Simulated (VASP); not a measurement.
Calculation: PBE GGA, VASP's PBE PAW potentials (set 64) (plane waves; VASP).

A VASP calculation is set up with these files.

### POSCAR
```
VN
1
    0.0000000000     2.0624650000     2.0624650000
    2.0624650000     0.0000000000     2.0624650000
    2.0624650000     2.0624650000     0.0000000000
V N
1 1
Direct
  0.0000000000   0.0000000000   0.0000000000
  0.5000000000   0.5000000000   0.5000000000
```

File KPOINTS:
```
K-points
0
gamma
  1 1 1
0 0 0
```

**INCAR**
```
SYSTEM = VN
PREC = Accurate; ENCUT = 400; LREAL = .FALSE.
LASPH = .TRUE.
EDIFF = 1E-6; NELM = 100; ALGO = Normal
LMAXMIX = 4
ISMEAR = 1; SIGMA = 0.05
GGA = PE
ISIF = 2
LWAVE = .FALSE.; LCHARG = .FALSE.
```

POTCAR, in this order: V_sv N (PBE.64 set). Program: vasp_std.

The resulting files:

File OSZICAR:
```
...
DAV:  12    -0.924638690089E+00   -0.11518E+01   -0.11792E-01    26   0.291E+00    0.191E+01
DAV:  13    -0.105427572440E+01   -0.12964E+00   -0.20246E-02    26   0.159E+00    0.194E+01
DAV:  14    -0.273357170406E+00    0.78092E+00   -0.43146E-01    26   0.375E+00    0.118E+01
DAV:  15    -0.110305549807E+01   -0.82970E+00   -0.48252E-01    26   0.526E+00    0.187E+01
DAV:  16     0.494073045375E-01    0.11525E+01   -0.10714E-01    26   0.256E+00    0.193E+01
DAV:  17    -0.162299147206E+00   -0.21171E+00   -0.50515E-03    26   0.635E-01    0.180E+01
DAV:  18    -0.528346173436E+00   -0.36605E+00   -0.11281E-02    26   0.745E-01    0.183E+01
DAV:  19    -0.229986318140E+01   -0.17715E+01   -0.16772E+00    26   0.993E+00    0.138E+01
DAV:  20    -0.109991301626E+01    0.12000E+01   -0.30201E-01    26   0.507E+00    0.128E+01
DAV:  21    -0.749487863048E+00    0.35043E+00   -0.95991E-01    26   0.683E+00    0.183E+01
DAV:  22    -0.197206853993E+01   -0.12226E+01   -0.14402E+00    26   0.908E+00    0.135E+01
DAV:  23     0.134912936825E+00    0.21070E+01   -0.11214E+00    26   0.807E+00    0.139E+01
DAV:  24    -0.170663534553E+01   -0.18415E+01   -0.72735E-01    26   0.647E+00    0.132E+01
DAV:  25     0.734100956142E-01    0.17800E+01   -0.70851E-01    26   0.641E+00    0.125E+01
DAV:  26     0.517819459878E-01   -0.21628E-01   -0.46060E-03    26   0.766E-01    0.118E+01
DAV:  27    -0.921755841679E+00   -0.97354E+00   -0.17409E-01    26   0.398E+00    0.184E+01
DAV:  28    -0.153173431098E+01   -0.60998E+00   -0.13659E+00    26   0.106E+01    0.130E+01
DAV:  29    -0.357162485886E+00    0.11746E+01   -0.92752E-01    26   0.870E+00    0.181E+01
DAV:  30    -0.167458197981E+01   -0.13174E+01   -0.10917E+00    26   0.933E+00    0.131E+01
DAV:  31     0.175158736063E+00    0.18497E+01   -0.72666E-01    26   0.774E+00    0.480E+00
DAV:  32    -0.723113336964E+00   -0.89827E+00   -0.19241E-01    26   0.385E+00    0.122E+01
DAV:  33    -0.774242382972E-01    0.64569E+00   -0.27076E-01    26   0.477E+00    0.181E+01
DAV:  34    -0.158070015114E+01   -0.15033E+01   -0.83581E-01    26   0.813E+00    0.131E+01
DAV:  35     0.169256146120E+00    0.17500E+01   -0.68166E-01    26   0.723E+00    0.704E+00
DAV:  36    -0.821740312349E+00   -0.99100E+00   -0.23691E-01    26   0.420E+00    0.123E+01
DAV:  37     0.949764794409E-01    0.91672E+00   -0.26752E-01    26   0.468E+00    0.180E+01
DAV:  38    -0.146984350453E+01   -0.15648E+01   -0.66177E-01    26   0.722E+00    0.130E+01
DAV:  39     0.153311401342E+00    0.16232E+01   -0.54591E-01    26   0.645E+00    0.992E+00
DAV:  40    -0.107477190213E+00   -0.26079E+00   -0.18445E-02    26   0.143E+00    0.180E+01
DAV:  41    -0.125704402623E+01   -0.11496E+01   -0.61311E-01    26   0.696E+00    0.128E+01
DAV:  42     0.127729029914E-01    0.12698E+01   -0.55379E-01    26   0.648E+00    0.192E+01
DAV:  43    -0.142305294367E+01   -0.14358E+01   -0.66883E-01    26   0.726E+00    0.129E+01
DAV:  44     0.329313987286E-01    0.14560E+01   -0.43887E-01    26   0.594E+00    0.117E+01
DAV:  45    -0.578894995965E-01   -0.90821E-01   -0.29807E-02    26   0.171E+00    0.182E+01
DAV:  46    -0.129883390772E+01   -0.12409E+01   -0.62580E-01    26   0.709E+00    0.128E+01
DAV:  47     0.948933127015E-01    0.13937E+01   -0.53957E-01    26   0.648E+00    0.178E+01
DAV:  48    -0.141340004852E+01   -0.15083E+01   -0.62458E-01    26   0.704E+00    0.129E+01
DAV:  49     0.466404468884E-01    0.14600E+01   -0.43667E-01    26   0.596E+00    0.119E+01
DAV:  50     0.638814298813E-01    0.17241E-01   -0.17662E-02    26   0.138E+00    0.192E+01
DAV:  51    -0.900345814520E+00   -0.96423E+00   -0.33978E-01    26   0.532E+00    0.125E+01
DAV:  52     0.154957131318E+00    0.10553E+01   -0.24534E-01    26   0.447E+00    0.977E+00
DAV:  53     0.161499951505E+00    0.65428E-02   -0.63257E-04    26   0.370E-01    0.943E+00
DAV:  54    -0.152941898947E+00   -0.31444E+00   -0.20246E-02    26   0.147E+00    0.179E+01
DAV:  55    -0.626953238608E+00   -0.47401E+00   -0.29950E-01    26   0.530E+00    0.122E+01
DAV:  56     0.169851699143E+00    0.79680E+00   -0.13976E-01    26   0.377E+00    0.673E+00
DAV:  57    -0.675989115248E-01   -0.23745E+00   -0.12426E-02    26   0.107E+00    0.181E+01
DAV:  58    -0.280034352789E+00   -0.21244E+00   -0.13205E-01    26   0.371E+00    0.119E+01
DAV:  59     0.158896476240E+00    0.43893E+00   -0.68298E-02    26   0.280E+00    0.100E+01
DAV:  60    -0.335362259831E+00   -0.49426E+00   -0.82284E-02    26   0.278E+00    0.119E+01
DAV:  61     0.245791723901E-01    0.35994E+00   -0.31178E-02    26   0.180E+00    0.117E+01
DAV:  62     0.108247140611E+00    0.83668E-01   -0.16400E-02    26   0.129E+00    0.175E+01
DAV:  63    -0.436528997777E+00   -0.54478E+00   -0.15107E-01    26   0.398E+00    0.120E+01
DAV:  64     0.146177380759E+00    0.58271E+00   -0.76626E-02    26   0.291E+00    0.110E+01
DAV:  65    -0.147649170860E+00   -0.29383E+00   -0.22145E-02    26   0.151E+00    0.179E+01
DAV:  66    -0.578317706879E+00   -0.43067E+00   -0.30599E-01    26   0.561E+00    0.121E+01
DAV:  67     0.168075088829E+00    0.74639E+00   -0.14483E-01    26   0.408E+00    0.774E+00
DAV:  68    -0.185479280296E+00   -0.35355E+00   -0.44577E-02    26   0.212E+00    0.117E+01
DAV:  69    -0.102025048704E-01    0.17528E+00   -0.66751E-02    26   0.263E+00    0.187E+01
DAV:  70    -0.559583956063E+00   -0.54938E+00   -0.24036E-01    26   0.494E+00    0.121E+01
DAV:  71    -0.114831355123E+00    0.44475E+00   -0.48594E-02    26   0.249E+00    0.117E+01
DAV:  72     0.152644781401E+00    0.26748E+00   -0.14056E-02    26   0.121E+00    0.111E+01
DAV:  73    -0.197471993062E+00   -0.35012E+00   -0.26024E-02    26   0.160E+00    0.179E+01
DAV:  74    -0.481067032729E+00   -0.28360E+00   -0.28129E-01    26   0.545E+00    0.120E+01
DAV:  75     0.126529092062E+00    0.60760E+00   -0.12711E-01    26   0.392E+00    0.152E+01
DAV:  76    -0.402533233244E+00   -0.52906E+00   -0.12527E-01    26   0.357E+00    0.120E+01
DAV:  77     0.179634460837E+00    0.58217E+00   -0.85230E-02    26   0.305E+00    0.205E+00
DAV:  78     0.315998698943E-01   -0.14803E+00   -0.81640E-03    26   0.959E-01    0.118E+01
DAV:  79    -0.198705648651E+00   -0.23031E+00   -0.44797E-02    26   0.215E+00    0.179E+01
DAV:  80    -0.366810361862E+00   -0.16810E+00   -0.22103E-01    26   0.486E+00    0.119E+01
DAV:  81     0.131437152081E+00    0.49825E+00   -0.93824E-02    26   0.341E+00    0.146E+01
DAV:  82    -0.288630078923E+00   -0.42007E+00   -0.86562E-02    26   0.300E+00    0.119E+01
DAV:  83     0.170794873586E+00    0.45942E+00   -0.63858E-02    26   0.266E+00    0.697E+00
DAV:  84    -0.840103827104E-01   -0.25481E+00   -0.26095E-02    26   0.168E+00    0.116E+01
DAV:  85     0.204960664173E-01    0.10451E+00   -0.41806E-02    26   0.211E+00    0.192E+01
DAV:  86    -0.406786365842E+00   -0.42728E+00   -0.16671E-01    26   0.419E+00    0.120E+01
DAV:  87     0.149088235129E+00    0.55587E+00   -0.71773E-02    26   0.292E+00    0.106E+01
DAV:  88    -0.100616889009E+00   -0.24971E+00   -0.17808E-02    26   0.135E+00    0.180E+01
DAV:  89    -0.384530744933E+00   -0.28391E+00   -0.19598E-01    26   0.457E+00    0.119E+01
DAV:  90     0.164227430966E+00    0.54876E+00   -0.89992E-02    26   0.329E+00    0.880E+00
DAV:  91    -0.129907272029E+00   -0.29413E+00   -0.36119E-02    26   0.195E+00    0.117E+01
DAV:  92     0.276028275093E-01    0.15751E+00   -0.50423E-02    26   0.232E+00    0.193E+01
DAV:  93    -0.464691175127E+00   -0.49229E+00   -0.18767E-01    26   0.440E+00    0.120E+01
DAV:  94     0.118255037793E+00    0.58295E+00   -0.78163E-02    26   0.302E+00    0.128E+01
DAV:  95     0.131781860800E+00    0.13527E-01   -0.69637E-03    26   0.891E-01    0.157E+01
DAV:  96    -0.124481584239E+00   -0.25626E+00   -0.53163E-02    26   0.256E+00    0.117E+01
DAV:  97     0.135821796800E+00    0.26030E+00   -0.39595E-02    26   0.218E+00    0.141E+01
DAV:  98    -0.998948889992E-01   -0.23572E+00   -0.40864E-02    26   0.218E+00    0.117E+01
DAV:  99     0.154292126066E+00    0.25419E+00   -0.32701E-02    26   0.199E+00    0.112E+01
DAV: 100    -0.541106364167E-01   -0.20840E+00   -0.27598E-02    26   0.180E+00
   1 F= -.54110636E-01 E0= -.41677578E-01  d E =-.372992E-01
```

OUTCAR:
```
------------------------ aborting loop EDIFF was not reached (unconverged)  ----------------------------
  FORCE on cell =-STRESS in cart. coord.  units (eV):
  Direction    XX          YY          ZZ          XY          YZ          ZX
  --------------------------------------------------------------------------------------
  Total       -5.7219854     -5.7219854     -5.7219854     -0.0000000     -0.0000000     -0.0000000
  in kB     -522.4774707   -522.4774707   -522.4774707     -0.0000000     -0.0000000     -0.0000000
  external PRESSURE =    -522.4774707 kB  Pullay stress =       0.0000000 kB
  volume of cell :       17.55
      direct lattice vectors                 reciprocal lattice vectors
     0.000000000  2.062465000  2.062465000    -0.242428356  0.242428356  0.242428356
     2.062465000  0.000000000  2.062465000     0.242428356 -0.242428356  0.242428356
     2.062465000  2.062465000  0.000000000     0.242428356  0.242428356 -0.242428356
  FREE ENERGIE OF THE ION-ELECTRON SYSTEM (eV)
  ---------------------------------------------------
  free  energy   TOTEN  =        -0.0541106364 eV

  energy  without entropy=       -0.0168114619  energy(sigma->0) =       -0.04167758
```
(Selected blocks of OUTCAR.)

### stdout
```
...
DAV:  81     0.131437152081E+00    0.49825E+00   -0.93824E-02    26   0.341E+00    0.146E+01
DAV:  82    -0.288630078923E+00   -0.42007E+00   -0.86562E-02    26   0.300E+00    0.119E+01
DAV:  83     0.170794873586E+00    0.45942E+00   -0.63858E-02    26   0.266E+00    0.697E+00
DAV:  84    -0.840103827104E-01   -0.25481E+00   -0.26095E-02    26   0.168E+00    0.116E+01
DAV:  85     0.204960664173E-01    0.10451E+00   -0.41806E-02    26   0.211E+00    0.192E+01
DAV:  86    -0.406786365842E+00   -0.42728E+00   -0.16671E-01    26   0.419E+00    0.120E+01
DAV:  87     0.149088235129E+00    0.55587E+00   -0.71773E-02    26   0.292E+00    0.106E+01
DAV:  88    -0.100616889009E+00   -0.24971E+00   -0.17808E-02    26   0.135E+00    0.180E+01
DAV:  89    -0.384530744933E+00   -0.28391E+00   -0.19598E-01    26   0.457E+00    0.119E+01
DAV:  90     0.164227430966E+00    0.54876E+00   -0.89992E-02    26   0.329E+00    0.880E+00
DAV:  91    -0.129907272029E+00   -0.29413E+00   -0.36119E-02    26   0.195E+00    0.117E+01
DAV:  92     0.276028275093E-01    0.15751E+00   -0.50423E-02    26   0.232E+00    0.193E+01
DAV:  93    -0.464691175127E+00   -0.49229E+00   -0.18767E-01    26   0.440E+00    0.120E+01
DAV:  94     0.118255037793E+00    0.58295E+00   -0.78163E-02    26   0.302E+00    0.128E+01
DAV:  95     0.131781860800E+00    0.13527E-01   -0.69637E-03    26   0.891E-01    0.157E+01
DAV:  96    -0.124481584239E+00   -0.25626E+00   -0.53163E-02    26   0.256E+00    0.117E+01
DAV:  97     0.135821796800E+00    0.26030E+00   -0.39595E-02    26   0.218E+00    0.141E+01
DAV:  98    -0.998948889992E-01   -0.23572E+00   -0.40864E-02    26   0.218E+00    0.117E+01
DAV:  99     0.154292126066E+00    0.25419E+00   -0.32701E-02    26   0.199E+00    0.112E+01
DAV: 100    -0.541106364167E-01   -0.20840E+00   -0.27598E-02    26   0.180E+00

 -----------------------------------------------------------------------------
|                                                                             |
|           W    W    AA    RRRRR   N    N  II  N    N   GGGG   !!!           |
|           W    W   A  A   R    R  NN   N  II  NN   N  G    G  !!!           |
|           W    W  A    A  R    R  N N  N  II  N N  N  G       !!!           |
|           W WW W  AAAAAA  RRRRR   N  N N  II  N  N N  G  GGG   !            |
|           WW  WW  A    A  R   R   N   NN  II  N   NN  G    G                |
|           W    W  A    A  R    R  N    N  II  N    N   GGGG   !!!           |
|                                                                             |
|     The electronic self-consistency was not achieved in the given           |
|     number of steps (NELM). The forces and other quantities evaluated       |
|     might not be reliable so examine the results carefully. If you find     |
|     spurious results, we suggest increasing NELM, if you were close to      |
|     convergence or switching to a different ALGO or adjusting the           |
|     density mixing parameters otherwise.                                    |
|                                                                             |
 -----------------------------------------------------------------------------

   1 F= -.54110636E-01 E0= -.41677578E-01  d E =-.372992E-01
```

Convergence was not reached.

The energy was still swinging by about 0.2 eV per step when the run stopped, so the printed energy and stress are only those of the last step.

The structure comes from a computed database's VN entry; how it stands against other phases isn't given here. The cell was not relaxed at this level. The k-mesh is coarse (spacing up to 2.64 per Å, 2π included), and a single k-point can't sample a metal such as VN: the energy near zero and the pressure of about -522 kB are no properties of VN. The run is one of a series of settings (KPOINTS 1×1×1 Γ-centred mesh against the base run), some of them coarse on purpose. The run is not spin-polarised, so no magnetic state was tried.
